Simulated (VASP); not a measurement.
# MnF2 (P4_2/mnm) in VASP: single point with PBEsol

Aim: the single point of MnF2 with PBEsol.

All numbers are computed with VASP 6.6.1; they aren't measurements. Logs are shortened: lines on timing, memory, paths and dates and some standing lists are left out, and cuts for length are marked.

**1. The cell of the first run**

It takes space group P4_2/mnm (No. 136, tetragonal). The conventional cell has a = 4.985 Å, b = 4.985 Å, c = 3.365 Å, α = 90.00°, β = 90.00°, γ = 90.00°. Mn (site symmetry mmm) has 6 F at 2.15 to 2.17 Å within 2.8 Å. F (site symmetry m2m) has 3 Mn at 2.15 to 2.17 Å and 1 F at 2.74 Å within 2.8 Å.

**2. Single point, PBEsol, collinear spin, ferromagnetic start**

INCAR

```
ALGO = Normal ; EDIFF = 1E-6
ENCUT = 520 ; GGA = PS
ISIF = 2 ; ISMEAR = -1
ISPIN = 2 ; LASPH = T
LCHARG = F ; LMAXMIX = 4
LORBIT = 11 ; LREAL = F
LWAVE = F ; MAGMOM = 4.5 4.5 0 0 0 0
NBANDS = 40 ; NELM = 150
PREC = Accurate ; SIGMA = 0.05
```

KPOINTS

```
k-points
0
Gamma
  8 5 5
```

POSCAR

```
MnF2
1.0
    0.0000000000      0.0000000000      3.3653282851
    4.9852430576      0.0000000000      0.0000000000
    0.0000000000      4.9852430576      0.0000000000
Mn F
2 4
Direct
    0.0000000000      0.0000000000      0.0000000000
    0.5000000000      0.5000000000      0.5000000000
    0.0000000000      0.3054309600      0.3054309600
    0.0000000000      0.6945690400      0.6945690400
    0.5000000000      0.8054309600      0.1945690400
    0.5000000000      0.1945690400      0.8054309600
```

Potentials or basis: VASP PAW PBE potentials, release 64 (Mn_pv, F).

Launch:

```
> cat potpaw_PBE.64/Mn_pv/POTCAR potpaw_PBE.64/F/POTCAR > POTCAR
> mpirun -np 1 vasp_std > vasp.out
```

OUTCAR:

```text
EDIFF = 1E-6
   ENCUT = 520
   GGA = PS
   ISIF = 2
   ISMEAR = -1
   ISPIN = 2
   LASPH = T
   LORBIT = 11
   LREAL = F
   NELM = 150
   PREC = Accurate

 ion  position               nearest neighbor table
   1  0.000  0.000  0.000-   3 2.15   4 2.15   5 2.17   6 2.17   5 2.17   6 2.17
   2  0.500  0.500  0.500-   5 2.15   6 2.15   3 2.17   4 2.17   3 2.17   4 2.17
   3  0.000  0.305  0.305-   1 2.15   2 2.17   2 2.17
   4  0.000  0.695  0.695-   1 2.15   2 2.17   2 2.17
   5  0.500  0.805  0.195-   2 2.15   1 2.17   1 2.17
   6  0.500  0.195  0.805-   2 2.15   1 2.17   1 2.17

  LATTYP: Found a simple tetragonal cell.
 ALAT       =     4.9852430576
 C/A-ratio  =     0.6750580155

  Lattice vectors:

 A1 = (   4.9852430576,   0.0000000000,   0.0000000000)
 A2 = (   0.0000000000,   4.9852430576,   0.0000000000)
 A3 = (   0.0000000000,   0.0000000000,   3.3653282851)

Analysis of symmetry for initial positions (statically):
=====================================================================
 Subroutine PRICEL returns:
 Original cell was already a primitive cell.

 Routine SETGRP: Setting up the symmetry group for a
 simple tetragonal supercell.

 Subroutine GETGRP returns: Found 16 space group operations
 (whereof  8 operations were pure point group operations)
 out of a pool of 16 trial point group operations.

The static configuration has the point symmetry D_2h.
 The point group associated with its full space group is D_4h.

Analysis of symmetry for dynamics (positions and initial velocities):
=====================================================================
 Subroutine PRICEL returns:
 Original cell was already a primitive cell.

 Routine SETGRP: Setting up the symmetry group for a
 simple tetragonal supercell.

 Subroutine GETGRP returns: Found 16 space group operations
 (whereof  8 operations were pure point group operations)
 out of a pool of 16 trial point group operations.

The dynamic configuration has the point symmetry D_2h.
 The point group associated with its full space group is D_4h.

Analysis of structural, dynamic, and magnetic symmetry:
=====================================================================
 Subroutine PRICEL returns:
 Original cell was already a primitive cell.

 Routine SETGRP: Setting up the symmetry group for a
 simple tetragonal supercell.

 Subroutine GETGRP returns: Found 16 space group operations
 (whereof  8 operations were pure point group operations)
 out of a pool of 16 trial point group operations.

The overall configuration has the point symmetry D_2h.
 The point group associated with its full space group is D_4h.

 Subroutine INISYM returns: Found 16 space group operations
 (whereof  8 operations are pure point group operations),
 and found     1 'primitive' translations

----------------------------------------------------------------------------------------

                                     Primitive cell

  volume of cell :      83.6373

  direct lattice vectors                    reciprocal lattice vectors
     0.000000000  0.000000000  3.365328285     0.000000000  0.000000000  0.297147831
     4.985243058  0.000000000  0.000000000     0.200592025  0.000000000  0.000000000
     0.000000000  4.985243058  0.000000000     0.000000000  0.200592025  0.000000000

  length of vectors
     3.365328285  4.985243058  4.985243058     0.297147831  0.200592025  0.200592025

  position of ions in fractional coordinates (direct lattice)
     0.000000000  0.000000000  0.000000000
     0.500000000  0.500000000  0.500000000
     0.000000000  0.305430960  0.305430960
     0.000000000  0.694569040  0.694569040
     0.500000000  0.805430960  0.194569040
     0.500000000  0.194569040  0.805430960

  ion indices of the primitive-cell ions
   primitive index   ion index
                 1           1
                 2           2
                 3           3
                 4           4
                 5           5
                 6           6

----------------------------------------------------------------------------------------

 KPOINTS: k-points

Automatic generation of k-mesh.
 Grid dimensions read from file:
 generate k-points for:    8    5    5

 Generating k-lattice:

  Cartesian coordinates                     Fractional coordinates (reciprocal lattice)
     0.000000000  0.000000000  0.037143479     0.125000000  0.000000000  0.000000000
     0.040118405  0.000000000  0.000000000     0.000000000  0.200000000  0.000000000
     0.000000000  0.040118405  0.000000000     0.000000000  0.000000000  0.200000000

  Length of vectors
     0.037143479  0.040118405  0.040118405

  Shift w.r.t. Gamma in fractional coordinates (k-lattice)
     0.000000000  0.000000000  0.000000000

 Subroutine IBZKPT returns following result:
 ===========================================

 Found     30 irreducible k-points:

 Following reciprocal coordinates:
            Coordinates               Weight
  0.000000  0.000000  0.000000      1.000000
  0.125000  0.000000  0.000000      2.000000
  0.250000  0.000000  0.000000      2.000000
  0.375000  0.000000  0.000000      2.000000
  0.500000  0.000000  0.000000      1.000000
  0.000000  0.200000  0.000000      4.000000
[... 16 lines left out ...]
  0.250000  0.400000  0.200000     16.000000
  0.375000  0.400000  0.200000     16.000000
 [... further k-points ...]
   k-points           NKPTS =     30   k-points in BZ     NKDIM =     30   number of bands    NBANDS=     40
   number of dos      NEDOS =    301   number of ions     NIONS =      6
   total plane-waves  NPLWV =  44800
   dimension x,y,z NGX =    28 NGY =   40 NGZ =   40
   dimension x,y,z NGXF=    56 NGYF=   80 NGZF=   80
   ions per type =               2   4
   NGX,Y,Z   is equivalent  to a cutoff of  13.83, 13.34, 13.34 a.u.
   NGXF,Y,Z  is equivalent  to a cutoff of  27.66, 26.68, 26.68 a.u.
 SYSTEM =  unknown system
   PREC   = accura    normal or accurate (medium, high low for compatibility)
   ISTART =      0    job   : 0-new  1-cont  2-samecut
   ICHARG =      2    charge: 1-file 2-atom 10-const
   ISPIN  =      2    spin polarized calculation?
   LNONCOLLINEAR =      F non collinear calculations
   LSORBIT =      F    spin-orbit coupling
   LASPH  =      T    aspherical Exc in radial PAW
   ENCUT  =  520.0 eV  38.22 Ry    6.18 a.u.   6.26  9.27  9.27*2*pi/ulx,y,z
   NELM   =    150;   NELMIN=  2; NELMDL= -5     # of ELM steps
   EDIFF  = 0.1E-05   stopping-criterion for ELM
   LREAL  =      F    real-space projection
   EDIFFG = 0.1E-04   stopping-criterion for IOM
   NSW    =      0    number of steps for IOM
   IBRION =     -1    ionic relax: 0-MD 1-quasi-New 2-CG
   NFREE  =      0    steps in history (QN), initial steepest desc. (CG)
   ISIF   =      2    stress and relaxation
   ISYM   =      2    0-nonsym 1-usesym 2-fastsym
   POTIM  = 0.5000    time-step for ionic-motion
   TEBEG  =    0.0;   TEEND  =   0.0 temperature during run
   PSTRESS=    0.0 pullay stress
   NELECT =      54.0000    total number of electrons
   NUPDOWN=      -1.0000    fix difference up-down
   EMIN   =  10.00;   EMAX   =-10.00  energy-range for DOS
   EFERMI =   0.00;   METHOD = LEGACY
   ISMEAR =    -1;   SIGMA  =   0.05  broadening in eV -4-tet -1-fermi 0-gaus
   EFERMI_NEDOS =   21; number of points for ismear=-14 and -15
   IALGO  =     38    algorithm
   IMIX   =      4    mixing-type and parameters
     AMIX     =   0.40;   BMIX     =  1.00
     AMIX_MAG =   1.60;   BMIX_MAG =  1.00
  volume/ion in A,a.u.               =      13.94        94.07
  Fermi-wavevector in a.u.,A,eV,Ry     =   1.414944  2.673857 27.239785  2.002068
  Thomas-Fermi vector in A             =   2.536434
   LORBIT       =     11    0 simple, 1 ext, 2 COOP (PROOUT), +10 PAW based schemes
   GGA     = PS    functional components
   LHFCALC =     F    Hartree Fock is set to
   AEXX    =    0.0000 exact exchange contribution
   IVDW    =     0    specifies the selected vdW correction
   LEPSILON=     F    determine dielectric tensor
   LRPA    =     F    only Hartree local field effects (RPA)
 spin polarized calculation
  energy-cutoff  :      520.00
  volume of cell :       83.64
 maximum number of plane-waves:      2272
 NGX is ok and might be reduce to    28
   NGX = 13   NGY = 19   NGZ = 19

 number of electron      54.0000022 magnetization      10.0000008

 number of electron      54.0000022 magnetization       9.9999913

 Free energy of the ion-electron system (eV)
  ---------------------------------------------------
  ext. energy  EPLUGINS =         0.00000000
  ---------------------------------------------------
  free energy    TOTEN  =       -40.54490450 eV

  energy without entropy =      -40.54490429  energy(sigma->0) =      -40.54490440

 E-fermi :   3.0052     XC(G=0):  -9.6843

 val. band max:        2.4494497655   @ k =   0.0000   0.0000   0.0000
 cond. band min:       3.5209035440   @ k =   0.0000   0.0000   0.0000
 fundamental gap:      1.0714537785
 Fermi energy:         3.0052171559

 spin component 1

 k-point     1 :       0.0000    0.0000    0.0000
  band No.  band energies     occupation
      1     -47.4237      1.00000
      2     -47.4237      1.00000
      3     -47.3715      1.00000
      4     -47.3715      1.00000
      5     -47.3621      1.00000
      6     -47.3608      1.00000
[... 31 lines left out ...]
     38      13.5241      0.00000
     39      13.7207      0.00000

 k-point     2 :       0.1250    0.0000    0.0000
  band No.  band energies     occupation
      1     -47.4233      1.00000
      2     -47.4233      1.00000
      3     -47.3713      1.00000
      4     -47.3713      1.00000
      5     -47.3645      1.00000
      6     -47.3633      1.00000
[... 913 lines left out ...]
     38      12.4864      0.00000
     39      13.7159      0.00000

 k-point    24 :       0.3750    0.4000    0.2000
  band No.  band energies     occupation
      1     -47.4214      1.00000
      2     -47.4214      1.00000
      3     -47.3762      1.00000
      4     -47.3759      1.00000
      5     -47.3705      1.00000
      6     -47.3702      1.00000
[... 31 lines left out ...]
     38      11.8816      0.00000
     39      12.9320      0.00000

 [... further k-points ...]

 spin component 2

 k-point     1 :       0.0000    0.0000    0.0000
  band No.  band energies     occupation
      1     -42.5067      1.00000
      2     -42.5067      1.00000
      3     -42.4475      1.00000
      4     -42.4475      1.00000
      5     -42.4349      1.00000
      6     -42.4329      1.00000
[... 31 lines left out ...]
     38      14.4470      0.00000
     39      14.6503      0.00000

 k-point     2 :       0.1250    0.0000    0.0000
  band No.  band energies     occupation
      1     -42.5060      1.00000
      2     -42.5060      1.00000
      3     -42.4474      1.00000
      4     -42.4474      1.00000
      5     -42.4382      1.00000
      6     -42.4364      1.00000
[... 913 lines left out ...]
     38      13.4725      0.00000
     39      14.8077      0.00000

 k-point    24 :       0.3750    0.4000    0.2000
  band No.  band energies     occupation
      1     -42.5029      1.00000
      2     -42.5029      1.00000
      3     -42.4550      1.00000
      4     -42.4543      1.00000
      5     -42.4461      1.00000
      6     -42.4455      1.00000
[... 31 lines left out ...]
     38      12.6853      0.00000
     39      13.8701      0.00000

 [... further k-points ...]

 [bands above 39 left out]

------------------------ aborting loop because EDIFF is reached ----------------------------------------

  FORCE on cell =-STRESS in cart. coord.  units (eV):
  Direction    XX          YY          ZZ          XY          YZ          ZX
  --------------------------------------------------------------------------------------
  -------------------------------------------------------------------------------------
  Total       -2.7952129     -2.7952129     -3.4088036      0.0000000      0.0000000      0.0000000
  in kB      -53.5457932    -53.5457932    -65.2998896      0.0000000      0.0000000      0.0000000
  external PRESSURE =     -57.4638254 kB  Pullay stress =       0.0000000 kB

 VOLUME and BASIS-vectors are now :
 -----------------------------------------------------------------------------
  energy-cutoff  :      520.00
  volume of cell :       83.64
      direct lattice vectors                 reciprocal lattice vectors
     0.000000000  0.000000000  3.365328285     0.000000000  0.000000000  0.297147831
     4.985243058  0.000000000  0.000000000     0.200592025  0.000000000  0.000000000
     0.000000000  4.985243058  0.000000000     0.000000000  0.200592025  0.000000000

 POSITION                                       TOTAL-FORCE (eV/Angst)
 -----------------------------------------------------------------------------------
      0.00000      0.00000      0.00000        -0.000000     -0.000000      0.000000
      2.49262      2.49262      1.68266        -0.000000     -0.000000      0.000000
      1.52265      1.52265      0.00000         0.044104      0.044104      0.000000
      3.46260      3.46260      0.00000        -0.044104     -0.044104      0.000000
      4.01527      0.96997      1.68266         0.044104     -0.044104      0.000000
      0.96997      4.01527      1.68266        -0.044104      0.044104      0.000000
 -----------------------------------------------------------------------------------
    total drift:                                0.000000      0.000000      0.000000

  FREE ENERGIE OF THE ION-ELECTRON SYSTEM (eV)
  ---------------------------------------------------
  free  energy   TOTEN  =       -40.5449045030 eV

  energy  without entropy=      -40.5449042938  energy(sigma->0) =      -40.54490440

 total charge

# of ion       s       p       d       tot
------------------------------------------
    1        0.156   6.131   4.920  11.208
    2        0.156   6.131   4.920  11.208
    3        1.731   4.338   0.000   6.069
    4        1.731   4.338   0.000   6.069
    5        1.731   4.338   0.000   6.069
    6        1.731   4.338   0.000   6.069
--------------------------------------------------
tot          7.237  29.614   9.841  46.692

 magnetization (x)

# of ion       s       p       d       tot
------------------------------------------
    1        0.024   0.021   4.547   4.592
    2        0.024   0.021   4.547   4.592
    3        0.008   0.072   0.000   0.079
    4        0.008   0.072   0.000   0.079
    5        0.008   0.072   0.000   0.079
    6        0.008   0.072   0.000   0.079
--------------------------------------------------
tot          0.079   0.329   9.094   9.502
```

Wall time 1.8 min (1 thread of Intel Xeon Platinum 8488C (Sapphire Rapids), shared host); peak memory 0.32 GiB.

Results:

| Property | Result |
| --- | --- |
| Free energy | -40.5449 eV |
| Pressure | -5.7 GPa |
| Largest force | 0.062 eV/Å |
| Band gap on the k mesh | 1.07 eV |
| Net moment | 10.00 μB per cell |
| Site moments | Mn +4.59; F +0.08 μB |
| Valence electrons inside the program's atomic spheres | Mn 11.21; F 6.07 |

Forces on the atoms (eV/Å):
```
Mn   0.000  0.000  0.000
Mn   0.000  0.000  0.000
F    0.044  0.044  0.000
F   -0.044 -0.044  0.000
F    0.044 -0.044  0.000
F   -0.044  0.044  0.000
```

Caveat: the cell stands under tension; the PAW data sets were made with another functional, which shifts forces and pressure a little; only a ferromagnetic start was run, and an antiferromagnetic order may lie lower in energy.
